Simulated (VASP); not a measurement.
# H on Cu(111): binding against coverage, part 5 of 9

Aim: adsorption energy and work function of H on Cu(111) from low coverage to a full layer.

VASP 6.6.1, plane waves and PAW; the level of theory is named at each step.

So far. Step 9 (The vacuum level, cell 2 x 2, k-mesh 6×6×1): The vacuum level lies 4.79 eV above the Fermi level at the upper face; both faces agree, as the slab has next to no dipole. Step 10 (Relaxing the adsorbate, coverage 1/4, k-mesh 6×6×1): The run ended after 15 ionic steps, 0.046 eV below its first step, once the forces on the free atoms met EDIFFG = -0.03.

## Step 11: The vacuum level with the adsorbate, coverage 1/4, k-mesh 6×6×1

Level of this step: PBE; plane waves and PAW (Cu, H) (VASP).

The input, INCAR:

```
SYSTEM = Cu16H
PREC = Normal
ENCUT = 330
EDIFF = 1E-06
NELM = 120
ISMEAR = 1
SIGMA = 0.15
LREAL = Auto
ALGO = Fast
GGA = PE
NBANDS = 109
LASPH = .TRUE.
LORBIT = 11
LWAVE = .FALSE.
LCHARG = .FALSE.
KPAR = 4
NCORE = 2
IDIPOL = 3
LDIPOL = .TRUE.
DIPOL = 0.5 0.5 0.51
LVHAR = .TRUE.
LVACPOTAV = .TRUE.
```

The input, POSCAR:

```
Cu16H
1.0
    5.1312506560      0.0000000000      0.0000000000
    2.5656253280      4.4437934213      0.0000000000
    0.0000000000      0.0000000000     21.2844729247
Cu H
16 1
Selective dynamics
Direct
    0.0000000000      0.0000000000      0.3523695400  F F F
    0.5000000000      0.0000000000      0.3523695400  F F F
    0.0000000000      0.5000000000      0.3523695400  F F F
    0.5000000000      0.5000000000      0.3523695400  F F F
    0.1666666700      0.1666666700      0.4507898500  F F F
    0.6666666700      0.1666666700      0.4507898500  F F F
    0.1666666700      0.6666666700      0.4507898500  F F F
    0.6666666700      0.6666666700      0.4507898500  F F F
    0.8332381681      0.3333809109      0.5469090674  T T T
    0.3333809109      0.3333809109      0.5469090674  T T T
    0.8333333300      0.8333333300      0.5505403008  T T T
    0.3333809109      0.8332381681      0.5469090674  T T T
    0.0001929731      0.0001929731      0.6464328935  T T T
    0.4996140538      0.0001929731      0.6464328935  T T T
    0.0001929731      0.4996140538      0.6464328935  T T T
    0.5000000000      0.5000000000      0.6424230029  T T T
    0.1666666700      0.1666666700      0.6892508662  T T T
```

The input, KPOINTS:

```
Automatic mesh
0
Gamma
6 6 1
0 0 0
```

Potentials, in the order of the species: Cu and H (PBE family, release 64).

Launch:

```
$ mpirun -np 8 vasp_std
```

The log of the run:

```text
[... set-up lines as in an earlier step ...]
 entering main loop
       N       E                     dE             d eps       ncg     rms          rms(c)
DAV:   1     0.147644938184E+04    0.14764E+04   -0.58133E+04  1526   0.152E+03
DAV:   2     0.107594346591E+03   -0.13689E+04   -0.13190E+04  1526   0.384E+02
DAV:   3    -0.646765427923E+02   -0.17227E+03   -0.15743E+03  1577   0.187E+02
DAV:   4    -0.729810056546E+02   -0.83045E+01   -0.81575E+01  1708   0.562E+01
[...]
RMM:  26    -0.596164379811E+02   -0.90189E-05   -0.74466E-07  1065   0.482E-03    0.306E-03
RMM:  27    -0.596164394636E+02   -0.14825E-05   -0.29711E-07  1010   0.348E-03    0.267E-03
RMM:  28    -0.596164397613E+02   -0.29768E-06   -0.10978E-07   975   0.169E-03
 [... a notice as in an earlier step ...]

   1 F= -.59616440E+02 E0= -.59613290E+02  d E =-.944846E-02
```

The job ended after 88 s (8 MPI ranks of AMD EPYC 7R13 (Zen 3), shared host; peak memory 1.6 GiB).

OUTCAR, selected parts (step 11):

```text
  Total       -2.6190650     -2.6190650     -0.1591425      0.0000000      0.0000000      0.0000000
  in kB       -8.6460327     -8.6460327     -0.5253598      0.0000000      0.0000000      0.0000000
  external PRESSURE =      -5.9391417 kB  Pullay stress =       0.0000000 kB

 POSITION                                       TOTAL-FORCE (eV/Angst)
 -----------------------------------------------------------------------------------
      0.00000      0.00000      7.50000        -0.010679     -0.006166      0.076443
      2.56563      0.00000      7.50000         0.010679     -0.006166      0.076443
      1.28281      2.22190      7.50000        -0.000000      0.012331      0.076443
      3.84844      2.22190      7.50000        -0.000000      0.000000      0.092933
      1.28281      0.74063      9.59482        -0.000000      0.000000     -0.091973
      3.84844      0.74063      9.59482         0.000000     -0.077580     -0.106749
      2.56563      2.96253      9.59482        -0.067187      0.038790     -0.106749
      5.13125      2.96253      9.59482         0.067187      0.038790     -0.106749
      5.13088      1.48148     11.64067         0.007858     -0.004537      0.002034
      2.56599      1.48148     11.64067        -0.007858     -0.004537      0.002034
      6.41406      3.70316     11.71796        -0.000000      0.000000      0.019721
      3.84844      3.70274     11.64067        -0.000000      0.009074      0.002034
      0.00149      0.00086     13.75898         0.003522      0.002034      0.010176
      2.56414      0.00086     13.75898        -0.003522      0.002034      0.010176
[...]
-----------------------------------------------------------------------------------
    total drift:                                0.000001      0.000001      0.068075

  FREE ENERGIE OF THE ION-ELECTRON SYSTEM (eV)
  ---------------------------------------------------
  free  energy   TOTEN  =       -59.6164397613 eV

  energy  without entropy=      -59.6069912981  energy(sigma->0) =      -59.61329027

[... 2 parts as in an earlier step ...]

[... 1 further part left out ...]
[key lines of the parts left out:]
E-fermi :   0.1419
```

The planar average of the electrostatic potential oscillates, so the rows of the table below give means over windows of 1 Å about each position, cut where the curve ends. Its maxima inside the range that stand out by 2 % of the span (Å: eV): 8.5: 0.497, 10.6: 0.349, 12.7: 0.281. Its minima: 7.5: -14.8, 9.6: -14.9, 11.6: -14.9, 13.7: -14.9.

Zero at the Fermi level. The planar average of the electrostatic potential by height; means over each step:

height (Å), planar average of the electrostatic potential (eV) and a bar from the least value:
```
        0        4.7 ##############################
        1        4.8 ##############################
        2        4.8 ##############################
        3        4.8 ##############################
        4        4.7 ##############################
        5        4.7 ##############################
        6        3.6 ############################
        7       -7.5 #######
        8       -7.7 ######
        9       -6.4 #########
       10       -9.2 ####
       11       -5.5 ###########
       12      -10.1 ##
       13       -4.5 #############
       14      -11.1 
       15        2.1 #########################
       16        4.5 ##############################
       17        4.7 ##############################
       18        4.7 ##############################
       19        4.7 ##############################
       20        4.7 ##############################
       21        4.7 ##############################
```

At the end the adsorbate's closest contact with the slab is H-Cu at 1.74 Å, 1.48 Å to the side of the slab's atom, and its lowest atom lies 0.91 Å above the highest atom of the slab.

The vacuum level lies 4.73 eV above the Fermi level at the upper face; both faces agree, as the slab has next to no dipole.

The program found no field-free point at its default tolerance, and its printed vacuum level lies off the flat part of the planar average, by -0.01 eV at the upper face; the levels here are read from the flat part.

## Step 12: Relaxing the adsorbate, coverage 2/4, k-mesh 6×6×1

System of this step: Cu8H (Cu(111)). The cell holds 18 atoms: 16 Cu and 2 H. Cell: a = 5.131 Å, b = 5.131 Å, c = 21.284 Å, α = 90.0°, β = 90.0°, γ = 60.0°. It derives from Cu. 2 H over fcc sites of a 2 x 2 cell of Cu(111). Vacuum lies along c.

The input, INCAR:

```
SYSTEM = Cu8H
PREC = Normal
ENCUT = 330
EDIFF = 1E-05
NELM = 120
ISMEAR = 1
SIGMA = 0.15
LREAL = Auto
ALGO = Fast
GGA = PE
NBANDS = 110
LASPH = .TRUE.
LORBIT = 11
LWAVE = .FALSE.
LCHARG = .FALSE.
KPAR = 4
NCORE = 2
IBRION = 2
NSW = 45
ISIF = 2
EDIFFG = -0.03
POTIM = 0.4
MAXMIX = 40
IDIPOL = 3
LDIPOL = .TRUE.
DIPOL = 0.5 0.5 0.519
```

The input, POSCAR:

```
Cu8H
1.0
    5.1312506560      0.0000000000      0.0000000000
    2.5656253280      4.4437934213      0.0000000000
    0.0000000000      0.0000000000     21.2844729247
Cu H
16 2
Selective dynamics
Direct
    0.0000000000      0.0000000000      0.3523695400  F F F
    0.5000000000      0.0000000000      0.3523695400  F F F
    0.0000000000      0.5000000000      0.3523695400  F F F
    0.5000000000      0.5000000000      0.3523695400  F F F
    0.1666666700      0.1666666700      0.4507898500  F F F
    0.6666666700      0.1666666700      0.4507898500  F F F
    0.1666666700      0.6666666700      0.4507898500  F F F
    0.6666666700      0.6666666700      0.4507898500  F F F
    0.8333333300      0.3333333300      0.5478941900  T T T
    0.3333333300      0.3333333300      0.5478941900  T T T
    0.8333333300      0.8333333300      0.5478941900  T T T
    0.3333333300      0.8333333300      0.5478941900  T T T
    0.0000000000      0.0000000000      0.6451700400  T T T
    0.5000000000      0.0000000000      0.6451700400  T T T
    0.0000000000      0.5000000000      0.6451700400  T T T
    0.5000000000      0.5000000000      0.6451700400  T T T
    0.1666666700      0.1666666700      0.6827561300  T T T
    0.6666666700      0.1666666700      0.6827561300  T T T
```

KPOINTS is that of step 11.

Launch:

```
$ mpirun -np 8 vasp_std
```

The log of the run:

```text
[banner, memory and clock lines left out]
running    8 mpi-ranks, on    1 nodes
[...]
LDA part: xc-table for (Slater+PW92), standard interpolation
 POSCAR, INCAR and KPOINTS ok, starting setup
[...]
entering main loop
       N       E                     dE             d eps       ncg     rms          rms(c)
DAV:   1     0.150326368665E+04    0.15033E+04   -0.58723E+04  2860   0.153E+03
DAV:   2     0.113194419007E+03   -0.13901E+04   -0.13390E+04  2860   0.387E+02
DAV:   3    -0.683959690525E+02   -0.18159E+03   -0.16711E+03  3026   0.190E+02
DAV:   4    -0.771554503668E+02   -0.87595E+01   -0.86141E+01  3240   0.567E+01
[...]
RMM:  24    -0.630301530263E+02   -0.24105E-04   -0.19189E-06  1654   0.787E-03    0.356E-03
RMM:  25    -0.630301798277E+02   -0.26801E-04   -0.19254E-06  1657   0.697E-03    0.310E-03
RMM:  26    -0.630301848899E+02   -0.50621E-05   -0.82325E-07  1624   0.607E-03
   1 F= -.63030185E+02 E0= -.63027685E+02  d E =-.630302E+02
[...]
5 F= -.63097923E+02 E0= -.63096292E+02  d E =-.252556E-01
   6 F= -.63098629E+02 E0= -.63097040E+02  d E =-.259618E-01
   7 F= -.63105461E+02 E0= -.63103937E+02  d E =-.683123E-02
   8 F= -.63107555E+02 E0= -.63106054E+02  d E =-.892544E-02
   9 F= -.63107764E+02 E0= -.63106283E+02  d E =-.913459E-02
  10 F= -.63108281E+02 E0= -.63106794E+02  d E =-.965170E-02
  11 F= -.63112067E+02 E0= -.63110595E+02  d E =-.378565E-02
  12 F= -.63113653E+02 E0= -.63112180E+02  d E =-.537201E-02
  13 F= -.63115906E+02 E0= -.63114439E+02  d E =-.762468E-02
  14 F= -.63116078E+02 E0= -.63114605E+02  d E =-.779727E-02
  15 F= -.63116571E+02 E0= -.63115109E+02  d E =-.828983E-02
  16 F= -.63119544E+02 E0= -.63118063E+02  d E =-.297306E-02
  17 F= -.63119812E+02 E0= -.63118328E+02  d E =-.324130E-02
  18 F= -.63120105E+02 E0= -.63118610E+02  d E =-.353425E-02
  19 F= -.63120009E+02 E0= -.63118521E+02  d E =-.343867E-02
  20 F= -.63120078E+02 E0= -.63118586E+02  d E =-.350715E-02
  21 F= -.63120048E+02 E0= -.63118557E+02  d E =-.347678E-02
  22 F= -.63120565E+02 E0= -.63119073E+02  d E =-.517282E-03
 trial-energy change:   -0.000517  1 .order   -0.000407   -0.000539   -0.000274
 step:   2.9302(harm=  4.7639)  dis= 0.00368  next Energy=   -63.120601 (dE=-0.553E-03)
 reached required accuracy - stopping structural energy minimisation
```

Run time: 18 min. Hardware: 8 MPI ranks; peak memory 2 GiB; 2.3 h of CPU time.

OUTCAR, selected parts (step 12):

```text
  Total       -1.7614429     -3.6695423     -0.3866278      0.0000000     -0.0993658      0.0000000
  in kB       -5.8148585    -12.1138583     -1.2763319      0.0000000     -0.3280253      0.0000000
  external PRESSURE =      -6.4016829 kB  Pullay stress =       0.0000000 kB

 POSITION                                       TOTAL-FORCE (eV/Angst)
 -----------------------------------------------------------------------------------
      0.00000      0.00000      7.50000        -0.000000     -0.019043      0.033319
      2.56563      0.00000      7.50000        -0.000000     -0.019043      0.033319
      1.28281      2.22190      7.50000         0.000000      0.026044      0.060683
      3.84844      2.22190      7.50000         0.000000      0.026044      0.060683
      1.28281      0.74063      9.59482         0.000000     -0.095462     -0.057874
      3.84844      0.74063      9.59482         0.000000     -0.095462     -0.057874
      2.56563      2.96253      9.59482        -0.000000      0.087975     -0.058110
      5.13125      2.96253      9.59482        -0.000000      0.087975     -0.058110
      5.13125      1.48144     11.63099        -0.000000      0.002085      0.008149
      2.56563      1.48144     11.63099        -0.000000      0.002085      0.008149
      6.41406      3.70513     11.71686        -0.000000     -0.008011      0.002119
      3.84844      3.70513     11.71686        -0.000000     -0.008011      0.002119
      2.56563      4.43117     13.84870        -0.000000      0.014026     -0.018037
      5.13125      4.43117     13.84870        -0.000000      0.014026     -0.018037
[...]
-----------------------------------------------------------------------------------
    total drift:                               -0.000073      0.032930      0.116481

  FREE ENERGIE OF THE ION-ELECTRON SYSTEM (eV)
  ---------------------------------------------------
  free  energy   TOTEN  =       -63.1205648588 eV

  energy  without entropy=      -63.1160893858  energy(sigma->0) =      -63.11907303

[... 2 parts as in an earlier step ...]

[... 2 further parts left out ...]
[key lines of the parts left out:]
E-fermi :   0.1284
```

The run keeps the 2 symmetry operations of its start, so it cannot find a distortion of lower symmetry.

Step by step:

| step | energy less that of the first step (eV) | largest force (eV/Å) |
| --- | --- | --- |
| 1 | 0.0000 | 0.4087 |
| 2 | -0.0285 | 0.2986 |
| 3 | -0.0425 | 0.2259 |
| 4 | -0.0538 | 0.1642 |
| 5 | -0.0677 | 0.1257 |
| 6 | -0.0684 | 0.1539 |
| 7 | -0.0753 | 0.0954 |
| 8 | -0.0774 | 0.0821 |
| 9 | -0.0776 | 0.1406 |
| 10 | -0.0781 | 0.1133 |
| 11 | -0.0819 | 0.0877 |
| 12 | -0.0835 | 0.0860 |
| 13 | -0.0857 | 0.0921 |
| 14 | -0.0859 | 0.1240 |
| 15 | -0.0864 | 0.0988 |
| 16 | -0.0894 | 0.0446 |
| 17 | -0.0896 | 0.0331 |
| 18 | -0.0899 | 0.0476 |
| 19 | -0.0898 | 0.0375 |
| 20 | -0.0899 | 0.0513 |
| 21 | -0.0899 | 0.0337 |
| 22 | -0.0904 | 0.0246 |

The atoms that moved most (Å):

| atom | dx | dy | dz | length |
| --- | --- | --- | --- | --- |
| H18 | 0.000 | 0.012 | 0.156 | 0.157 |
| H17 | 0.000 | 0.012 | 0.156 | 0.157 |
| Cu13 | 0.000 | -0.013 | 0.117 | 0.117 |
| Cu14 | 0.000 | -0.013 | 0.117 | 0.117 |
| Cu11 | 0.000 | 0.002 | 0.055 | 0.055 |
| Cu12 | 0.000 | 0.002 | 0.055 | 0.055 |
| Cu10 | 0.000 | 0.000 | -0.031 | 0.031 |
| Cu9 | 0.000 | 0.000 | -0.031 | 0.031 |

The relaxed structure:

```cif
data_structure
_symmetry_space_group_name_H-M 'P 1'
_symmetry_Int_Tables_number 1
_cell_length_a 5.1313
_cell_length_b 5.1313
_cell_length_c 21.2845
_cell_angle_alpha 90.000
_cell_angle_beta 90.000
_cell_angle_gamma 60.000
_cell_volume 485.33
loop_
_atom_site_label
_atom_site_type_symbol
_atom_site_fract_x
_atom_site_fract_y
_atom_site_fract_z
_atom_site_occupancy
Cu1 Cu 0.00000 0.00000 0.35237 1
Cu2 Cu 0.50000 0.00000 0.35237 1
Cu3 Cu 0.00000 0.50000 0.35237 1
Cu4 Cu 0.50000 0.50000 0.35237 1
Cu5 Cu 0.16667 0.16667 0.45079 1
Cu6 Cu 0.66667 0.16667 0.45079 1
Cu7 Cu 0.16667 0.66667 0.45079 1
Cu8 Cu 0.66667 0.66667 0.45079 1
Cu9 Cu 0.83331 0.33337 0.54645 1
Cu10 Cu 0.33331 0.33337 0.54645 1
Cu11 Cu 0.83311 0.83378 0.55049 1
Cu12 Cu 0.33311 0.83378 0.55049 1
Cu13 Cu 0.00142 0.99716 0.65065 1
Cu14 Cu 0.50142 0.99716 0.65065 1
Cu15 Cu 0.00149 0.49703 0.64465 1
Cu16 Cu 0.50149 0.49703 0.64465 1
H17 H 0.16531 0.16937 0.69009 1
H18 H 0.66531 0.16937 0.69009 1
```

The run ended after 22 ionic steps, 0.090 eV below its first step, once the forces on the free atoms met EDIFFG = -0.03.

## Step 13: The vacuum level with the adsorbate, coverage 2/4, k-mesh 6×6×1

The input, INCAR:

```
SYSTEM = Cu8H
PREC = Normal
ENCUT = 330
EDIFF = 1E-06
NELM = 120
ISMEAR = 1
SIGMA = 0.15
LREAL = Auto
ALGO = Fast
GGA = PE
NBANDS = 110
LASPH = .TRUE.
LORBIT = 11
LWAVE = .FALSE.
LCHARG = .FALSE.
KPAR = 4
NCORE = 2
IDIPOL = 3
LDIPOL = .TRUE.
DIPOL = 0.5 0.5 0.521
LVHAR = .TRUE.
LVACPOTAV = .TRUE.
```

The input, POSCAR:

```
Cu8H
1.0
    5.1312506560      0.0000000000      0.0000000000
    2.5656253280      4.4437934213      0.0000000000
    0.0000000000      0.0000000000     21.2844729247
Cu H
16 2
Selective dynamics
Direct
    0.0000000000      0.0000000000      0.3523695400  F F F
    0.5000000000      0.0000000000      0.3523695400  F F F
    0.0000000000      0.5000000000      0.3523695400  F F F
    0.5000000000      0.5000000000      0.3523695400  F F F
    0.1666666700      0.1666666700      0.4507898500  F F F
    0.6666666700      0.1666666700      0.4507898500  F F F
    0.1666666700      0.6666666700      0.4507898500  F F F
    0.6666666700      0.6666666700      0.4507898500  F F F
    0.8333138607      0.3333722686      0.5464543783  T T T
    0.3333138607      0.3333722686      0.5464543783  T T T
    0.8331122503      0.8337754894      0.5504884391  T T T
    0.3331122503      0.8337754894      0.5504884391  T T T
    0.0014200452      0.9971599097      0.6506480495  T T T
    0.5014200452      0.9971599097      0.6506480495  T T T
    0.0014870199      0.4970259603      0.6446478386  T T T
    0.5014870199      0.4970259603      0.6446478386  T T T
    0.1653132816      0.1693734467      0.6900941198  T T T
    0.6653132816      0.1693734467      0.6900941198  T T T
```

KPOINTS is that of step 12.

Launch:

```
$ mpirun -np 8 vasp_std
```

The log of the run:

```text
[... set-up lines as in an earlier step ...]
 entering main loop
       N       E                     dE             d eps       ncg     rms          rms(c)
DAV:   1     0.149891577134E+04    0.14989E+04   -0.58660E+04  2860   0.153E+03
DAV:   2     0.111696836578E+03   -0.13872E+04   -0.13361E+04  2860   0.386E+02
DAV:   3    -0.684067672358E+02   -0.18010E+03   -0.16537E+03  3002   0.189E+02
DAV:   4    -0.771607641097E+02   -0.87540E+01   -0.86034E+01  3266   0.567E+01
[...]
RMM:  27    -0.631205474549E+02   -0.29428E-05   -0.25995E-07  1922   0.224E-03    0.270E-03
RMM:  28    -0.631205485343E+02   -0.10794E-05   -0.13344E-07  1887   0.227E-03    0.263E-03
RMM:  29    -0.631205486904E+02   -0.15610E-06   -0.43262E-08  1750   0.131E-03
 [... a notice as in an earlier step ...]

   1 F= -.63120549E+02 E0= -.63119060E+02  d E =-.446727E-02
```

It took 3.1 min on 8 MPI ranks; peak memory 1.8 GiB; 23 min of CPU time.

From OUTCAR (step 13):

```text
  Total       -1.6780693     -3.5877920     -0.2981909      0.0000000     -0.0989155      0.0000000
  in kB       -5.5396266    -11.8439848     -0.9843851      0.0000000     -0.3265390      0.0000000
  external PRESSURE =      -6.1226655 kB  Pullay stress =       0.0000000 kB

 POSITION                                       TOTAL-FORCE (eV/Angst)
 -----------------------------------------------------------------------------------
      0.00000      0.00000      7.50000        -0.000000     -0.018880      0.031175
      2.56563      0.00000      7.50000        -0.000000     -0.018880      0.031175
      1.28281      2.22190      7.50000        -0.000000      0.026215      0.058609
      3.84844      2.22190      7.50000        -0.000000      0.026215      0.058609
      1.28281      0.74063      9.59482         0.000000     -0.095143     -0.059832
      3.84844      0.74063      9.59482         0.000000     -0.095143     -0.059832
      2.56563      2.96253      9.59482         0.000000      0.087996     -0.060288
      5.13125      2.96253      9.59482         0.000000      0.087996     -0.060288
      5.13125      1.48144     11.63099        -0.000000      0.000905      0.005150
      2.56563      1.48144     11.63099        -0.000000      0.000905      0.005150
      6.41406      3.70513     11.71686        -0.000000     -0.008454      0.006305
      3.84844      3.70513     11.71686        -0.000000     -0.008454      0.006305
      2.56563      4.43117     13.84870        -0.000000      0.016025     -0.017125
      5.13125      4.43117     13.84870        -0.000000      0.016025     -0.017125
[...]
-----------------------------------------------------------------------------------
    total drift:                               -0.000010      0.029928      0.154781

  FREE ENERGIE OF THE ION-ELECTRON SYSTEM (eV)
  ---------------------------------------------------
  free  energy   TOTEN  =       -63.1205486904 eV

  energy  without entropy=      -63.1160814179  energy(sigma->0) =      -63.11905960

[... 2 parts as in an earlier step ...]

[... 1 further part left out ...]
[key lines of the parts left out:]
E-fermi :   0.1274
```

Zero at the Fermi level. Planar average of the electrostatic potential against height:

| height (Å) | planar average of the electrostatic potential (eV) |
| --- | --- |
| 0.0 | 4.82 |
| 0.5 | 4.81 |
| 1.0 | 4.80 |
| 1.5 | 4.80 |
| 2.0 | 4.80 |
| 2.5 | 4.80 |
| 3.0 | 4.80 |
| 3.5 | 4.80 |
| 4.0 | 4.80 |
| 4.5 | 4.78 |
| 5.0 | 4.73 |
| 5.5 | 4.55 |
| 6.0 | 3.91 |
| 6.5 | 1.75 |
| 7.0 | -8.00 |
| 7.5 | -14.8 |
| 8.0 | -8.06 |
| 8.5 | 0.347 |
| 9.0 | -6.09 |
| 9.5 | -14.6 |
| 10.0 | -10.3 |
| 10.5 | -0.329 |
| 11.0 | -4.21 |
| 11.5 | -13.8 |
| 12.0 | -11.7 |
| 12.5 | -1.32 |
| 13.0 | -2.05 |
| 13.5 | -12.4 |
| 14.0 | -13.6 |
| 14.5 | -4.28 |
| 15.0 | 1.96 |
| 15.5 | 4.14 |
| 16.0 | 4.66 |
| 16.5 | 4.78 |
| 17.0 | 4.81 |
| 17.5 | 4.82 |
| 18.0 | 4.82 |
| 18.5 | 4.82 |
| 19.0 | 4.82 |
| 19.5 | 4.82 |
| 20.0 | 4.82 |
| 20.5 | 4.82 |
| 21.0 | 4.82 |

At the end the adsorbate's closest contact with the slab is H-Cu at 1.71 Å, 1.49 Å to the side of the slab's atom, and its lowest atom lies 0.84 Å above the highest atom of the slab.

The vacuum level lies 4.82 eV above the Fermi level at the upper face; both faces agree, as the slab has next to no dipole.

The program found no field-free point at its default tolerance, and its printed vacuum level lies off the flat part of the planar average, by -0.03 eV at the upper face; the levels here are read from the flat part.

(Continued in part 6 of 9.)

[Lines on the potential files, build, host, timing and source positions are cut from VASP's logs without a mark.]

[Logs are printed without paths, hosts, clocks, repeated set-up lines and the standing remarks that a program may print on its own settings, such as how far it seeks lower states.]

[Hosts, paths, dates, database ids (printed as entryN), source tags and the programs' standing remarks are cut or masked in the printed files.]

[Runs that stopped without an error message from VASP are left out.]

[In band tables of VASP the shares of atoms and orbitals are scaled to a sum of 1 inside the atoms' spheres.]
